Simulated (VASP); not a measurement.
# LiY (P4/mmm) in VASP: relaxation of cell and atoms with PBEsol

Aim: the relaxation of cell and atoms of LiY with PBEsol.

Everything below comes from runs of VASP 6.6.1. Logs are shortened: lines on timing, memory, paths and dates and some standing lists are left out, and cuts for length are marked.

### Step 1. The cell of the first run

Symmetry: P4/mmm, No. 123, tetragonal system. Conventional cell: a = 3.362 Å, b = 3.362 Å, c = 4.755 Å, α = 90.00°, β = 90.00°, γ = 90.00°. Within 4.4 Å of Li (site symmetry 4/mmm) lie 4 Li at 3.36 Å and 8 Y at 3.36 Å. Within 4.4 Å of Y (site symmetry 4/mmm) lie 8 Li at 3.36 Å and 4 Y at 3.36 Å.

### Step 2. Relaxation of cell and atoms, PBEsol

INCAR

```
SYSTEM = LiY
ALGO = Normal
EDIFF = 1E-6
EDIFFG = -0.02
ENCUT = 600
GGA = PS
IBRION = 2
ISIF = 3
ISMEAR = 0
LASPH = .True.
LCHARG = .False.
LREAL = .False.
LWAVE = .False.
NELM = 80
NSW = 60
PREC = Accurate
SIGMA = 0.05
```

KPOINTS

```
k-points
0
Gamma
  9 9 9
  0 0 0
```

POSCAR

```
LiY
1.0
    4.7550000000      0.0000000000      0.0000000000
    0.0000000000      4.7550000000      0.0000000000
    0.0000000000      0.0000000000      4.7550000000
Li Y
2 2
Direct
    0.0000000000      0.0000000000      0.0000000000
    0.0000000000      0.5000000000      0.5000000000
    0.5000000000      0.0000000000      0.5000000000
    0.5000000000      0.5000000000      0.0000000000
```

Potentials or basis: VASP PAW PBE potentials, release 64 (Li_sv, Y_sv).

Launch:

```sh
> cat potpaw_PBE.64/Li_sv/POTCAR potpaw_PBE.64/Y_sv/POTCAR > POTCAR
> mpirun -np 1 vasp_std > vasp.out
```

OUTCAR:

```text
SYSTEM = LiY
   EDIFF = 1E-6
   EDIFFG = -0.02
   ENCUT = 600
   GGA = PS
   IBRION = 2
   ISIF = 3
   ISMEAR = 0
   LASPH = .True.
   LREAL = .False.
   NELM = 80
   NSW = 60
   PREC = Accurate

 ion  position               nearest neighbor table
   1  0.000  0.000  0.000-   3 3.36   4 3.36   3 3.36   4 3.36   3 3.36   4 3.36   3 3.36   4 3.36

   2  0.000  0.500  0.500-   3 3.36   4 3.36   4 3.36   3 3.36   3 3.36   4 3.36   4 3.36   3 3.36

   3  0.500  0.000  0.500-   1 3.36   2 3.36   4 3.36   1 3.36   4 3.36   2 3.36   4 3.36   4 3.36
                             1 3.36   2 3.36   1 3.36   2 3.36
   4  0.500  0.500  0.000-   1 3.36   2 3.36   3 3.36   2 3.36   3 3.36   1 3.36   3 3.36   3 3.36
                             1 3.36   2 3.36   2 3.36   1 3.36

  LATTYP: Found a simple cubic cell.
 ALAT       =     4.7550000000

  Lattice vectors:

 A1 = (   4.7550000000,   0.0000000000,   0.0000000000)
 A2 = (   0.0000000000,   4.7550000000,   0.0000000000)
 A3 = (   0.0000000000,   0.0000000000,   4.7550000000)

Analysis of symmetry for initial positions (statically):
=====================================================================
 Subroutine PRICEL returns following result:

  LATTYP: Found a simple tetragonal cell.
 ALAT       =     3.3622927445
 C/A-ratio  =     1.4142135624

  Lattice vectors:

 A1 = (   0.0000000000,   2.3775000000,  -2.3775000000)
 A2 = (   0.0000000000,   2.3775000000,   2.3775000000)
 A3 = (   4.7550000000,   0.0000000000,   0.0000000000)

   2 primitive cells build up your supercell.

 Routine SETGRP: Setting up the symmetry group for a
 simple cubic supercell.

 Subroutine GETGRP returns: Found 16 space group operations
 (whereof 16 operations were pure point group operations)
 out of a pool of 48 trial point group operations.

The static configuration has the point symmetry D_4h.

Analysis of symmetry for dynamics (positions and initial velocities):
=====================================================================
 Subroutine PRICEL returns following result:

  LATTYP: Found a simple tetragonal cell.
 ALAT       =     3.3622927445
 C/A-ratio  =     1.4142135624

  Lattice vectors:

 A1 = (   0.0000000000,   2.3775000000,  -2.3775000000)
 A2 = (   0.0000000000,   2.3775000000,   2.3775000000)
 A3 = (   4.7550000000,   0.0000000000,   0.0000000000)

   2 primitive cells build up your supercell.

 Routine SETGRP: Setting up the symmetry group for a
 simple cubic supercell.

 Subroutine GETGRP returns: Found 16 space group operations
 (whereof 16 operations were pure point group operations)
 out of a pool of 48 trial point group operations.

The dynamic configuration has the point symmetry D_4h.

 Subroutine INISYM returns: Found 16 space group operations
 (whereof 16 operations are pure point group operations),
 and found     2 'primitive' translations

----------------------------------------------------------------------------------------

                                     Primitive cell

  volume of cell :      53.7553

  direct lattice vectors                    reciprocal lattice vectors
     0.000000000  2.377500000 -2.377500000     0.000000000  0.210304942 -0.210304942
     0.000000000  2.377500000  2.377500000     0.000000000  0.210304942  0.210304942
     4.755000000  0.000000000  0.000000000     0.210304942  0.000000000  0.000000000

  length of vectors
     3.362292745  3.362292745  4.755000000     0.297416101  0.297416101  0.210304942

  position of ions in fractional coordinates (direct lattice)
     0.000000000  0.000000000  0.000000000
     0.500000000  0.500000000  0.500000000

  ion indices of the primitive-cell ions
   primitive index   ion index
                 1           1
                 2           3

----------------------------------------------------------------------------------------

 KPOINTS: k-points

Automatic generation of k-mesh.
 Grid dimensions read from file:
 generate k-points for:    9    9    9

 Generating k-lattice:

  Cartesian coordinates                     Fractional coordinates (reciprocal lattice)
     0.023367216  0.000000000  0.000000000     0.111111111  0.000000000  0.000000000
     0.000000000  0.023367216  0.000000000     0.000000000  0.111111111  0.000000000
     0.000000000  0.000000000  0.023367216     0.000000000  0.000000000  0.111111111

  Length of vectors
     0.023367216  0.023367216  0.023367216

  Shift w.r.t. Gamma in fractional coordinates (k-lattice)
     0.000000000  0.000000000  0.000000000

 Subroutine IBZKPT returns following result:
 ===========================================

 Found     75 irreducible k-points:

 Following reciprocal coordinates:
            Coordinates               Weight
  0.000000  0.000000  0.000000      1.000000
  0.111111  0.000000  0.000000      2.000000
  0.000000  0.111111  0.000000      4.000000
  0.222222  0.000000  0.000000      2.000000
  0.000000  0.222222  0.000000      4.000000
  0.333333  0.000000  0.000000      2.000000
[... 16 lines left out ...]
  0.333333  0.222222  0.000000      8.000000
  0.000000  0.333333  0.222222      8.000000
 [... further k-points ...]
   k-points           NKPTS =     75   k-points in BZ     NKDIM =     75   number of bands    NBANDS=     18
   number of dos      NEDOS =    301   number of ions     NIONS =      4
   total plane-waves  NPLWV =  64000
   dimension x,y,z NGX =    40 NGY =   40 NGZ =   40
   dimension x,y,z NGXF=    80 NGYF=   80 NGZF=   80
   ions per type =               2   2
   NGX,Y,Z   is equivalent  to a cutoff of  13.98, 13.98, 13.98 a.u.
   NGXF,Y,Z  is equivalent  to a cutoff of  27.97, 27.97, 27.97 a.u.
 SYSTEM =  LiY
   PREC   = accura    normal or accurate (medium, high low for compatibility)
   ISTART =      0    job   : 0-new  1-cont  2-samecut
   ICHARG =      2    charge: 1-file 2-atom 10-const
   ISPIN  =      1    spin polarized calculation?
   LNONCOLLINEAR =      F non collinear calculations
   LSORBIT =      F    spin-orbit coupling
   LASPH  =      T    aspherical Exc in radial PAW
   ENCUT  =  600.0 eV  44.10 Ry    6.64 a.u.   9.50  9.50  9.50*2*pi/ulx,y,z
   NELM   =     80;   NELMIN=  2; NELMDL= -5     # of ELM steps
   EDIFF  = 0.1E-05   stopping-criterion for ELM
   LREAL  =      F    real-space projection
   EDIFFG = -.2E-01   stopping-criterion for IOM
   NSW    =     60    number of steps for IOM
   IBRION =      2    ionic relax: 0-MD 1-quasi-New 2-CG
   NFREE  =      1    steps in history (QN), initial steepest desc. (CG)
   ISIF   =      3    stress and relaxation
   ISYM   =      2    0-nonsym 1-usesym 2-fastsym
   POTIM  = 0.5000    time-step for ionic-motion
   TEBEG  =    0.0;   TEEND  =   0.0 temperature during run
   PSTRESS=    0.0 pullay stress
   NELECT =      28.0000    total number of electrons
   NUPDOWN=      -1.0000    fix difference up-down
   EMIN   =  10.00;   EMAX   =-10.00  energy-range for DOS
   EFERMI =   0.00;   METHOD = LEGACY
   ISMEAR =     0;   SIGMA  =   0.05  broadening in eV -4-tet -1-fermi 0-gaus
   EFERMI_NEDOS =   21; number of points for ismear=-14 and -15
   IALGO  =     38    algorithm
   IMIX   =      4    mixing-type and parameters
     AMIX     =   0.40;   BMIX     =  1.00
     AMIX_MAG =   1.60;   BMIX_MAG =  1.00
  volume/ion in A,a.u.               =      26.88       181.38
  Fermi-wavevector in a.u.,A,eV,Ry     =   1.045467  1.975646 14.871184  1.093001
  Thomas-Fermi vector in A             =   2.180264
   LORBIT       =      0    0 simple, 1 ext, 2 COOP (PROOUT), +10 PAW based schemes
   GGA     = PS    functional components
   LHFCALC =     F    Hartree Fock is set to
   AEXX    =    0.0000 exact exchange contribution
   IVDW    =     0    specifies the selected vdW correction
   LEPSILON=     F    determine dielectric tensor
   LRPA    =     F    only Hartree local field effects (RPA)
 conjugate gradient relaxation of ions
 non-spin polarized calculation
 Gauss-broadening in eV      SIGMA  =   0.05
  energy-cutoff  :      600.00
  volume of cell :      107.51
 maximum number of plane-waves:      3695
 NGX is ok and might be reduce to    40
   NGX = 19   NGY = 19   NGZ = 19

--------------------------------------- Ionic step        1  -------------------------------------------

 number of electron      27.9999983 magnetization

 Free energy of the ion-electron system (eV)
  ---------------------------------------------------
  ext. energy  EPLUGINS =         0.00000000
  ---------------------------------------------------
  free energy    TOTEN  =       -16.66871033 eV

  energy without entropy =      -16.66353451  energy(sigma->0) =      -16.66612242

------------------------ aborting loop because EDIFF is reached ----------------------------------------

  FORCE on cell =-STRESS in cart. coord.  units (eV):
  Direction    XX          YY          ZZ          XY          YZ          ZX
  --------------------------------------------------------------------------------------
  -------------------------------------------------------------------------------------
  Total       -1.4874123     -0.8421400     -0.8421400      0.0000000      0.0000000      0.0000000
  in kB      -22.1661555    -12.5499877    -12.5499877      0.0000000      0.0000000      0.0000000
  external PRESSURE =     -15.7553770 kB  Pullay stress =       0.0000000 kB
[... 95 lines left out ...]
  FREE ENERGIE OF THE ION-ELECTRON SYSTEM (eV)
  ---------------------------------------------------
  free  energy   TOTEN  =       -16.7116793652 eV

  energy  without entropy=      -16.7076521581  energy(sigma->0) =      -16.70966576

 E-fermi :   2.7093     XC(G=0):  -9.2683

 val. band max:        2.7091909592   @ k =   0.4444   0.3333   0.3333
 cond. band min:       2.7096937069   @ k =   0.1111   0.0000   0.4444
 fundamental gap:      0.0005027477
 Fermi energy:         2.7093486281

 k-point     1 :       0.0000    0.0000    0.0000
  band No.  band energies     occupation
      1     -41.8597      2.00000
      2     -41.8560      2.00000
      3     -39.8731      2.00000
      4     -39.8343      2.00000
      5     -20.0054      2.00000
      6     -20.0054      2.00000
[... 10 lines left out ...]
     17       5.8652      0.00000
     18       5.8652      0.00000
[... 466 lines left out ...]
      2     -41.8565      2.00000
      3     -39.8617      2.00000
      4     -39.8468      2.00000
      5     -20.0173      2.00000
      6     -19.9192      2.00000
[... 10 lines left out ...]
     17       5.4620      0.00000
     18       5.7831      0.00000

 [... further k-points ...]

[... ionic steps 4 to 13 ...]

--------------------------------------- Ionic step       14  -------------------------------------------

 number of electron      27.9999999 magnetization

------------------------ aborting loop because EDIFF is reached ----------------------------------------

  FORCE on cell =-STRESS in cart. coord.  units (eV):
  Direction    XX          YY          ZZ          XY          YZ          ZX
  --------------------------------------------------------------------------------------
  -------------------------------------------------------------------------------------
  Total        1.0337551      0.7576178      0.7576178      0.0000000      0.0000000      0.0000000
  in kB       17.3080517     12.6847153     12.6847153      0.0000000      0.0000000      0.0000000
  external PRESSURE =      14.2258275 kB  Pullay stress =       0.0000000 kB
[... 61 lines left out ...]
  energy  without entropy=      -16.9475679018  energy(sigma->0) =      -16.95161886

--------------------------------------- Ionic step       16  -------------------------------------------

 number of electron      27.9999987 magnetization

 Free energy of the ion-electron system (eV)
  ---------------------------------------------------
  ext. energy  EPLUGINS =         0.00000000
  ---------------------------------------------------
  free energy    TOTEN  =       -16.95627246 eV

  energy without entropy =      -16.94829335  energy(sigma->0) =      -16.95228290

 E-fermi :   2.2204     XC(G=0):  -8.8593

 val. band max:        2.2176405093   @ k =   0.0000   0.2222   0.0000
 cond. band min:       2.2231709910   @ k =   0.1111   0.1111   0.1111
 fundamental gap:      0.0055304817
 Fermi energy:         2.2203851323

 k-point     1 :       0.0000    0.0000    0.0000
  band No.  band energies     occupation
      1     -42.4981      2.00000
      2     -42.4959      2.00000
      3     -40.7062      2.00000
      4     -40.6752      2.00000
      5     -20.7918      2.00000
      6     -20.7918      2.00000
[... 10 lines left out ...]
     17       2.9753      0.00000
     18       4.6805      0.00000
[... 466 lines left out ...]
      2     -42.4962      2.00000
      3     -40.6968      2.00000
      4     -40.6849      2.00000
      5     -20.8016      2.00000
      6     -20.7212      2.00000
[... 10 lines left out ...]
     17       4.2604      0.00000
     18       4.5577      0.00000

 [... further k-points ...]

------------------------ aborting loop because EDIFF is reached ----------------------------------------

  FORCE on cell =-STRESS in cart. coord.  units (eV):
  Direction    XX          YY          ZZ          XY          YZ          ZX
  --------------------------------------------------------------------------------------
  -------------------------------------------------------------------------------------
  Total        0.0267089     -0.0267831     -0.0267831      0.0000000      0.0000000      0.0000000
  in kB        0.4292444     -0.4304368     -0.4304368      0.0000000      0.0000000      0.0000000
  external PRESSURE =      -0.1438764 kB  Pullay stress =       0.0000000 kB
[... 19 lines left out ...]
  FREE ENERGIE OF THE ION-ELECTRON SYSTEM (eV)
  ---------------------------------------------------
  free  energy   TOTEN  =       -16.9562724564 eV

  energy  without entropy=      -16.9482933518  energy(sigma->0) =      -16.95228290

 reached required accuracy - stopping structural energy minimisation
```

Wall time 38 min (1 thread of Oxide Virtual Turin-like, shared host); peak memory 0.36 GiB.

What came out:

| Property | Result |
| --- | --- |
| Free energy | -16.9563 eV |
| Relaxed volume | 24.92 Å³/atom |
| Relaxed cell | a = 3.702 Å, b = 5.189 Å, c = 5.189 Å, α = 90.00°, β = 90.00°, γ = 90.00° |
| Space group after relaxing (to 0.1 Å) | Pm-3m (No. 221) |
| Energy gained by relaxing | 71.9 meV/atom |
| Ionic steps | 16 |
| Pressure after relaxing | 0.0 GPa |
| Band gap on the k mesh | zero (bands 14 and 15 overlap by 1.00 eV) |

Stress tensor (GPa, compression positive):
```
 0.04  0.00  0.00
 0.00 -0.04  0.00
 0.00  0.00 -0.04
```

Step by step:
| step | energy change (eV) | largest force (eV/Å) | pressure (GPa) | volume (Å³) |
| --- | --- | --- | --- | --- |
| 1 | 0.0000 | 0.0000 | -1.58 | 107.51 |
| 2 | -0.0331 | 0.0000 | -0.69 | 103.45 |
| 3 | -0.0430 | 0.0000 | 0.09 | 100.38 |
| 4 | -0.0432 | 0.0000 | 0.21 | 99.92 |
| 5 | -0.0536 | 0.0000 | 0.27 | 99.60 |
| 6 | -0.0910 | 0.0000 | 0.51 | 98.54 |
| 7 | -0.1808 | 0.0000 | 1.19 | 95.97 |
| 8 | -0.1363 | 0.0000 | 4.25 | 88.90 |
| 9 | -0.2227 | 0.0000 | 2.82 | 92.29 |
| 10 | -0.2265 | 0.0000 | 2.75 | 92.42 |
| 11 | -0.2351 | 0.0000 | 2.59 | 92.81 |
| 12 | -0.2410 | 0.0000 | 2.31 | 93.53 |
| 13 | -0.2491 | 0.0000 | 2.08 | 94.07 |
| 14 | -0.2685 | 0.0000 | 1.42 | 95.69 |
| 15 | -0.2870 | 0.0000 | 0.22 | 98.99 |
| 16 | -0.2876 | 0.0000 | -0.01 | 99.69 |

Final structure:
```xyz
4
Lattice="3.7020 0.0000 0.0000 0.0000 5.1893 0.0000 0.0000 0.0000 5.1893" Properties=species:S:1:pos:R:3 pbc="T T T"
Li    0.0000    0.0000    0.0000
Li    0.0000    2.5947    2.5947
Y     1.8510    0.0000    2.5947
Y     1.8510    2.5947    0.0000
```

Caveat: the cutoff is under 1.25 times the usual one of these potentials, so pressure, stress and relaxed cells hold a basis-set (Pulay) error; a cell axis changed by over 15 % at a fixed basis, so the end point is rough; the PAW data sets were made with another functional, which shifts forces and pressure a little.
